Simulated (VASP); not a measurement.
```yaml
crystal:
  lattice:
    - [-1.60500, 1.60500, 3.92500]
    - [1.60500, -1.60500, 3.92500]
    - [1.60500, 1.60500, -3.92500]
  atoms:
    - { symbol: Si, position: [0.65162, 0.66315, 0.99126] }
    - { symbol: Si, position: [0.34219, 0.31510, 0.97653] }
    - { symbol: Mo, position: [0.00618, 0.02174, 0.03221] }
```

All values below come from PBE GGA, VASP's PBE PAW potentials (set 64) (plane waves; VASP). Settings: 300 eV cut-off, 7×7×9 Γ-centred mesh, Gaussian smearing of 0.10 eV, potentials Si Mo_sv.

At this cut-off the stress carries a Pulay error, which pulls relaxed volumes low.

Task: Give the force on each atom (eV/Å).

Result: 
```
atom      Fx      Fy      Fz
----  ------  ------  ------
Si1    0.128   0.394   0.506
Si2    1.106   0.028  -0.962
Mo3   -1.234  -0.422   0.455
```

Task: Give the stress tensor in GPa (positive for a compressed cell).

Result: 
```
 2.90   0.51  -1.23
 0.51   3.99   0.22
-1.23   0.22   4.16
```
The pressure is its mean diagonal, 3.68 GPa.

The structure is a typed MoSi2 crystal. The cell was not relaxed at this level, atoms are displaced from their ideal sites. The k-mesh is coarse (spacing up to 0.31 per Å, 2π included), so the numbers may not be converged in it.
